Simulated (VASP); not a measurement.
# RbCuF2 (alpha-NaFeO2 type (invented)) (R-3m) in VASP: notebook

Runs on RbCuF2 (alpha-NaFeO2 type (invented)). Level: LDA. Tasks: single point, relaxation of cell and atoms.

All numbers are computed with VASP 6.6.1; they aren't measurements. Logs are shortened: lines on timing, memory, paths and dates and some standing lists are left out, and cuts for length are marked.

## Step 1: The cell of the first run

Symmetry: R-3m, No. 166, trigonal system. Conventional cell: a = 3.493 Å, b = 3.493 Å, c = 16.182 Å, α = 90.00°, β = 90.00°, γ = 120.00°. Rb (site symmetry -3m) has 6 F at 2.67 Å and 6 Cu at 3.37 Å and 6 Rb at 3.49 Å within 3.5 Å. Within 2.9 Å of Cu (site symmetry -3m) lie 6 F at 2.23 Å. Within 2.9 Å of F (site symmetry 3m) lie 3 Cu at 2.23 Å and 3 Rb at 2.67 Å and 3 F at 2.76 Å.

## Step 2: Single point, LDA

Input file INCAR:

```
SYSTEM = RbCuF2
ALGO = Normal
EDIFF = 1E-7
ENCUT = 520
ISIF = 2
ISMEAR = 0
LASPH = .True.
LCHARG = .False.
LREAL = .False.
LWAVE = .False.
NBANDS = 25
NELM = 60
PREC = Accurate
SIGMA = 0.1
```

Input file KPOINTS:

```
k-points
0
Gamma
  6 6 6
  0 0 0
```

Input file POSCAR:

```
RbCuF2
1.0
    1.7466358079      1.0084208112      5.3938964685
   -1.7466358079      1.0084208112      5.3938964685
    0.0000000000     -2.0168411505      5.3938965567
Rb Cu F
1 1 2
Direct
    1.0000000000      0.0000000000      0.0000000000
    0.5000000000      0.5000000000      0.5000000000
    0.2249413397      0.2249413397      0.2249413397
    0.7750586603      0.7750586603      0.7750586603
```

Potentials or basis: VASP PAW LDA potentials, release 64 (Rb_sv, Cu, F).

Run with:

```sh
> cat potpaw_LDA.64/Rb_sv/POTCAR potpaw_LDA.64/Cu/POTCAR potpaw_LDA.64/F/POTCAR > POTCAR
> mpirun -np 1 vasp_std > vasp.out
```

OUTCAR:

```text
SYSTEM = RbCuF2
   EDIFF = 1E-7
   ENCUT = 520
   ISIF = 2
   ISMEAR = 0
   LASPH = .True.
   LREAL = .False.
   NELM = 60
   PREC = Accurate

 ion  position               nearest neighbor table
   1  0.000  0.000  0.000-   4 2.67   4 2.67   3 2.67   3 2.67   4 2.67   3 2.67   2 3.37   2 3.37
                             2 3.37   2 3.37   2 3.37   2 3.37   4 3.64   3 3.64
   2  0.500  0.500  0.500-   3 2.23   3 2.23   4 2.23   4 2.23   3 2.23   4 2.23   1 3.37   1 3.37
                             1 3.37   1 3.37   1 3.37   1 3.37
   3  0.225  0.225  0.225-   2 2.23   2 2.23   2 2.23   1 2.67   1 2.67   1 2.67   1 3.64
   4  0.775  0.775  0.775-   2 2.23   2 2.23   2 2.23   1 2.67   1 2.67   1 2.67   1 3.64

  LATTYP: Found a trigonal (rhomboedric) cell.
 ALAT       =     5.7586255557
 COS(alpha) =     0.8160088076

  Lattice vectors:

 A1 = (   1.7466358079,   1.0084208112,   5.3938964685)
 A2 = (  -1.7466358079,   1.0084208112,   5.3938964685)
 A3 = (   0.0000000000,  -2.0168411505,   5.3938965567)

Analysis of symmetry for initial positions (statically):
=====================================================================
 Subroutine PRICEL returns:
 Original cell was already a primitive cell.

 Routine SETGRP: Setting up the symmetry group for a
 trigonal (rhombohedral) supercell.

 Subroutine GETGRP returns: Found 12 space group operations
 (whereof 12 operations were pure point group operations)
 out of a pool of 12 trial point group operations.

The static configuration has the point symmetry D_3d.

Analysis of symmetry for dynamics (positions and initial velocities):
=====================================================================
 Subroutine PRICEL returns:
 Original cell was already a primitive cell.

 Routine SETGRP: Setting up the symmetry group for a
 trigonal (rhombohedral) supercell.

 Subroutine GETGRP returns: Found 12 space group operations
 (whereof 12 operations were pure point group operations)
 out of a pool of 12 trial point group operations.

The dynamic configuration has the point symmetry D_3d.

 Subroutine INISYM returns: Found 12 space group operations
 (whereof 12 operations are pure point group operations),
 and found     1 'primitive' translations

----------------------------------------------------------------------------------------

                                     Primitive cell

  volume of cell :      57.0030

  direct lattice vectors                    reciprocal lattice vectors
     1.746635808  1.008420811  5.393896469     0.286264599  0.165274945  0.061798239
    -1.746635808  1.008420811  5.393896469    -0.286264599  0.165274945  0.061798239
     0.000000000 -2.016841150  5.393896557     0.000000000 -0.330549885  0.061798254

  length of vectors
     5.758625556  5.758625556  5.758625556     0.336277045  0.336277045  0.336277045

  position of ions in fractional coordinates (direct lattice)
     0.000000000  0.000000000  0.000000000
     0.500000000  0.500000000  0.500000000
     0.224941340  0.224941340  0.224941340
     0.775058660  0.775058660  0.775058660

  ion indices of the primitive-cell ions
   primitive index   ion index
                 1           1
                 2           2
                 3           3
                 4           4

----------------------------------------------------------------------------------------

 KPOINTS: k-points

Automatic generation of k-mesh.
 Grid dimensions read from file:
 generate k-points for:    6    6    6

 Generating k-lattice:

  Cartesian coordinates                     Fractional coordinates (reciprocal lattice)
     0.047710767  0.027545824  0.010299707     0.166666667 -0.000000000  0.000000000
    -0.047710767  0.027545824  0.010299707    -0.000000000  0.166666667  0.000000000
     0.000000000 -0.055091648  0.010299709    -0.000000000 -0.000000000  0.166666667

  Length of vectors
     0.056046174  0.056046174  0.056046174

  Shift w.r.t. Gamma in fractional coordinates (k-lattice)
     0.000000000  0.000000000  0.000000000

 Subroutine IBZKPT returns following result:
 ===========================================

 Found     32 irreducible k-points:

 Following reciprocal coordinates:
            Coordinates               Weight
  0.000000  0.000000  0.000000      1.000000
  0.166667  0.000000 -0.000000      6.000000
  0.333333  0.000000  0.000000      6.000000
  0.500000  0.000000  0.000000      3.000000
  0.166667  0.166667 -0.000000      6.000000
  0.333333  0.166667  0.000000     12.000000
[... 16 lines left out ...]
  0.500000  0.500000  0.166667      6.000000
 -0.333333  0.500000  0.166667     12.000000
 [... further k-points ...]
   k-points           NKPTS =     32   k-points in BZ     NKDIM =     32   number of bands    NBANDS=     25
   number of dos      NEDOS =    301   number of ions     NIONS =      4
   total plane-waves  NPLWV = 110592
   dimension x,y,z NGX =    48 NGY =   48 NGZ =   48
   dimension x,y,z NGXF=    96 NGYF=   96 NGZF=   96
   ions per type =               1   1   2
   NGX,Y,Z   is equivalent  to a cutoff of  13.86, 13.86, 13.86 a.u.
   NGXF,Y,Z  is equivalent  to a cutoff of  27.71, 27.71, 27.71 a.u.
 SYSTEM =  RbCuF2
   PREC   = accura    normal or accurate (medium, high low for compatibility)
   ISTART =      0    job   : 0-new  1-cont  2-samecut
   ICHARG =      2    charge: 1-file 2-atom 10-const
   ISPIN  =      1    spin polarized calculation?
   LNONCOLLINEAR =      F non collinear calculations
   LSORBIT =      F    spin-orbit coupling
   LASPH  =      T    aspherical Exc in radial PAW
   ENCUT  =  520.0 eV  38.22 Ry    6.18 a.u.  10.71 10.71 10.71*2*pi/ulx,y,z
   NELM   =     60;   NELMIN=  2; NELMDL= -5     # of ELM steps
   EDIFF  = 0.1E-06   stopping-criterion for ELM
   LREAL  =      F    real-space projection
   EDIFFG = 0.1E-05   stopping-criterion for IOM
   NSW    =      0    number of steps for IOM
   IBRION =     -1    ionic relax: 0-MD 1-quasi-New 2-CG
   NFREE  =      0    steps in history (QN), initial steepest desc. (CG)
   ISIF   =      2    stress and relaxation
   ISYM   =      2    0-nonsym 1-usesym 2-fastsym
   POTIM  = 0.5000    time-step for ionic-motion
   TEBEG  =    0.0;   TEEND  =   0.0 temperature during run
   PSTRESS=    0.0 pullay stress
   NELECT =      34.0000    total number of electrons
   NUPDOWN=      -1.0000    fix difference up-down
   EMIN   =  10.00;   EMAX   =-10.00  energy-range for DOS
   EFERMI =   0.00;   METHOD = LEGACY
   ISMEAR =     0;   SIGMA  =   0.10  broadening in eV -4-tet -1-fermi 0-gaus
   EFERMI_NEDOS =   21; number of points for ismear=-14 and -15
   IALGO  =     38    algorithm
   IMIX   =      4    mixing-type and parameters
     AMIX     =   0.40;   BMIX     =  1.00
     AMIX_MAG =   1.60;   BMIX_MAG =  1.00
  volume/ion in A,a.u.               =      14.25        96.17
  Fermi-wavevector in a.u.,A,eV,Ry     =   1.378061  2.604158 25.838178  1.899053
  Thomas-Fermi vector in A             =   2.503157
   LORBIT       =      0    0 simple, 1 ext, 2 COOP (PROOUT), +10 PAW based schemes
   GGA     = CA    functional components
   LHFCALC =     F    Hartree Fock is set to
   AEXX    =    0.0000 exact exchange contribution
   IVDW    =     0    specifies the selected vdW correction
   LEPSILON=     F    determine dielectric tensor
   LRPA    =     F    only Hartree local field effects (RPA)
 non-spin polarized calculation
 Gauss-broadening in eV      SIGMA  =   0.10
  energy-cutoff  :      520.00
  volume of cell :       57.00
 maximum number of plane-waves:      1568
 NGX is ok and might be reduce to    48
   NGX = 21   NGY = 21   NGZ = 21

 number of electron      33.9999995 magnetization

 Free energy of the ion-electron system (eV)
  ---------------------------------------------------
  ext. energy  EPLUGINS =         0.00000000
  ---------------------------------------------------
  free energy    TOTEN  =       -17.06796335 eV

  energy without entropy =      -17.06768503  energy(sigma->0) =      -17.06782419

 E-fermi :   3.6294     XC(G=0): -10.8571

 val. band max:        3.4640818822   @ k =   0.5000   0.5000   0.5000
 cond. band min:       3.7248763370   @ k =   0.0000   0.0000   0.0000
 fundamental gap:      0.2607944547
 Fermi energy:         3.6293561669

 k-point     1 :       0.0000    0.0000    0.0000
  band No.  band energies     occupation
      1     -23.9629      2.00000
      2     -20.2413      2.00000
      3     -19.9454      2.00000
      4      -7.9564      2.00000
      5      -7.2728      2.00000
      6      -7.2728      2.00000
[... 17 lines left out ...]
     24      13.1096      0.00000
     25      14.6129      0.00000

 k-point     2 :       0.1667    0.0000   -0.0000
  band No.  band energies     occupation
      1     -23.8810      2.00000
      2     -20.2286      2.00000
      3     -19.9433      2.00000
      4      -7.9782      2.00000
      5      -7.7781      2.00000
      6      -7.3935      2.00000
[... 17 lines left out ...]
     24      12.8943      0.00000
     25      13.1199      0.00000

 k-point     3 :       0.3333    0.0000    0.0000
  band No.  band energies     occupation
      1     -23.7091      2.00000
      2     -20.1742      2.00000
      3     -19.9757      2.00000
      4      -8.6291      2.00000
      5      -7.9884      2.00000
      6      -7.6197      2.00000
[... 17 lines left out ...]
     24      13.3037      0.00000
     25      13.9718      0.00000

 k-point     4 :       0.5000    0.0000    0.0000
  band No.  band energies     occupation
      1     -23.6186      2.00000
      2     -20.1076      2.00000
      3     -20.0356      2.00000
      4      -8.9944      2.00000
      5      -8.0025      2.00000
      6      -7.7261      2.00000
[... 17 lines left out ...]
     24      14.8931      0.00000
     25      15.0030      0.00000
[... 477 lines left out ...]
 k-point    22 :      -0.1667    0.3333    0.1667
  band No.  band energies     occupation
      1     -23.6188      2.00000
      2     -20.1438      2.00000
      3     -19.9985      2.00000
      4      -8.8287      2.00000
      5      -8.0013      2.00000
      6      -7.9399      2.00000
[... 17 lines left out ...]
     24      13.1405      0.00000
     25      14.6654      0.00000

 k-point    23 :       0.5000    0.5000    0.1667
  band No.  band energies     occupation
      1     -23.7032      2.00000
      2     -20.2368      2.00000
      3     -19.9249      2.00000
      4      -8.6433      2.00000
      5      -7.8793      2.00000
      6      -7.6296      2.00000
[... 17 lines left out ...]
     24      13.0258      0.00000
     25      13.2854      0.00000

 k-point    24 :      -0.3333    0.5000    0.1667
  band No.  band energies     occupation
      1     -23.6162      2.00000
      2     -20.1521      2.00000
      3     -19.9969      2.00000
      4      -8.8185      2.00000
      5      -8.0409      2.00000
      6      -7.8671      2.00000
[... 17 lines left out ...]
     24      12.6430      0.00000
     25      13.3800      0.00000

 [... further k-points ...]
[... 5 lines left out ...]
  --------------------------------------------------------------------------------------
  -------------------------------------------------------------------------------------
  Total        0.0348672      0.0348672     -0.0564103     -0.0000000     -0.0000000      0.0000000
  in kB        0.9800080      0.9800080     -1.5855188     -0.0000000     -0.0000001      0.0000000
  external PRESSURE =       0.1248324 kB  Pullay stress =       0.0000000 kB

 VOLUME and BASIS-vectors are now :
 -----------------------------------------------------------------------------
  energy-cutoff  :      520.00
  volume of cell :       57.00
      direct lattice vectors                 reciprocal lattice vectors
     1.746635808  1.008420811  5.393896469     0.286264599  0.165274945  0.061798239
    -1.746635808  1.008420811  5.393896469    -0.286264599  0.165274945  0.061798239
     0.000000000 -2.016841150  5.393896557     0.000000000 -0.330549885  0.061798254

 POSITION                                       TOTAL-FORCE (eV/Angst)
 -----------------------------------------------------------------------------------
      0.00000      0.00000      0.00000         0.000000      0.000000      0.000000
      0.00000      0.00000      8.09084        -0.000000     -0.000000      0.000000
      0.00000      0.00000      3.63993         0.000000      0.000000      0.002791
      0.00000      0.00000     12.54176         0.000000     -0.000000     -0.002791
 -----------------------------------------------------------------------------------
    total drift:                                0.000000      0.000000     -0.000000

  FREE ENERGIE OF THE ION-ELECTRON SYSTEM (eV)
  ---------------------------------------------------
  free  energy   TOTEN  =       -17.0679633493 eV

  energy  without entropy=      -17.0676850292  energy(sigma->0) =      -17.06782419
```

It took 85 s on 1 thread of Intel Xeon Platinum 8559C (Emerald Rapids), shared host; peak memory 0.27 GiB.

Results:

```
Free energy            : -17.0680 eV
Pressure               : 0.0 GPa
Band gap on the k mesh : 0.26 eV, indirect (least direct gap 0.30 eV)
```

Forces on the atoms (eV/Å):
```
Rb   0.000  0.000  0.000
Cu   0.000  0.000  0.000
F    0.000  0.000  0.003
F    0.000  0.000 -0.003
```

Levels at points of the mesh, in eV from the valence-band top:
```tsv
k point	band 15	band 16	band 17	band 18	band 19	band 20
(0.00, 0.00, 0.00)	-1.06	-0.04	-0.04	0.26	3.62	5.09
(0.50, 0.00, 0.00)	-0.79	-0.40	-0.15	2.50	4.17	4.86
(0.50, 0.50, 0.00)	-0.80	-0.46	-0.17	2.73	4.65	5.85
(0.50, 0.50, 0.50)	-1.03	0.00	0.00	1.81	2.27	4.15
```

A k mesh can miss the band edges.

## Step 3: Relaxation of cell and atoms, LDA

This run uses another cell than the first one, of 15.16 Å³/atom, 1.064 times its volume.

Input file INCAR:

```
SYSTEM = RbCuF2
  PREC = Accurate
  ENCUT = 600
  EDIFF = 1E-6
  ISMEAR = 0
  SIGMA = 0.1
  LREAL = .FALSE.
  LASPH = .TRUE.
  NELM = 100
  ALGO = Normal
  ISIF = 3
  LWAVE = .FALSE.
  LCHARG = .FALSE.
  GGA = CA
  IBRION = 2
  NSW = 100
  EDIFFG = -0.05
```

Input file KPOINTS:

```
Automatic mesh
0
G
  6 6 6
  0 0 0
```

Input file POSCAR:

```
RbCuF2
1.0
    1.7500890000      1.0104150000      5.7157680000
   -1.7500890000      1.0104150000      5.7157680000
    0.0000000000     -2.0208290000      5.7157680000
Rb Cu F
1 1 2
Direct
    1.0000000000      0.0000000000      0.0000000000
    0.5000000000      0.5000000000      0.5000000000
    0.2500000000      0.2500000000      0.2500000000
    0.7500000000      0.7500000000      0.7500000000
```

Potentials or basis: VASP PAW LDA potentials, release 64 (Rb_sv, Cu, F).

Run with:

```sh
> cat potpaw_LDA.64/Rb_sv/POTCAR potpaw_LDA.64/Cu/POTCAR potpaw_LDA.64/F/POTCAR > POTCAR
> mpirun -np 1 vasp_std > vasp.out
```

It took 9.1 min on 1 thread of Intel Xeon Platinum 8559C (Emerald Rapids), shared host; peak memory 0.32 GiB.

Results (log left out):

| Property | Result |
| --- | --- |
| Free energy | -17.0783 eV |
| Relaxed volume | 14.32 Å³/atom |
| Relaxed cell | a = 5.759 Å, b = 5.759 Å, c = 5.759 Å, α = 35.40°, β = 35.40°, γ = 35.40° |
| Space group after relaxing (to 0.05 Å) | R-3m (No. 166) |
| Energy gained by relaxing | 229.8 meV/atom |
| Ionic steps | 11 |
| Pressure after relaxing | -0.4 GPa |
| Largest force after relaxing | 0.047 eV/Å |
| Band gap on the k mesh | 0.26 eV, indirect (least direct gap 0.30 eV) |

Forces on the atoms (eV/Å):
```
Rb   0.000  0.000  0.000
Cu   0.000  0.000  0.000
F    0.000  0.000 -0.047
F    0.000  0.000  0.047
```

Step by step:
```tsv
step	energy change (eV)	largest force (eV/Å)	pressure (GPa)	volume (Å³)
1	0.0000	2.1862	2.17	60.64
2	-0.3812	1.4493	-2.06	62.46
3	-0.6327	0.4758	-6.49	65.69
4	-0.8936	0.1078	-1.92	58.81
5	-0.9067	0.0361	-0.07	57.18
6	-0.9066	0.0206	-0.31	57.35
7	-0.9129	0.0328	-0.08	57.13
8	-0.9163	0.0928	0.18	56.88
9	-0.9166	0.1153	0.27	56.79
10	-0.9188	0.0754	-0.17	57.08
11	-0.9193	0.0473	-0.45	57.28
```

Final structure:
```
Rb Cu F
1.0
     1.75104    1.01096    5.39285
    -1.75104    1.01096    5.39285
     0.00000   -2.02192    5.39285
Rb Cu F
1 1 2
Cartesian
  0.0000 0.0000 0.0000
  0.0000 0.0000 8.0893
  0.0000 0.0000 3.6466
  0.0000 0.0000 12.5320
```

Levels at points of the mesh, in eV from the valence-band top:
```tsv
k point	band 13	band 14	band 15	band 16	band 17	band 18	band 19	band 20	band 21
(0.00, 0.00, 0.00)	-1.19	-1.04	-1.04	-0.04	-0.04	0.26	3.69	5.11	6.63
(0.50, 0.00, 0.00)	-1.17	-0.94	-0.77	-0.39	-0.15	2.56	4.13	4.89	6.69
(0.50, 0.50, 0.00)	-1.34	-0.99	-0.78	-0.45	-0.17	2.76	4.67	5.86	7.57
(0.50, 0.50, 0.50)	-1.05	-1.01	-1.01	0.00	0.00	1.79	2.32	4.21	6.56
```

Caveat: the relaxation stopped at a loose force limit of 0.05 eV/Å, so its end isn't a converged minimum.
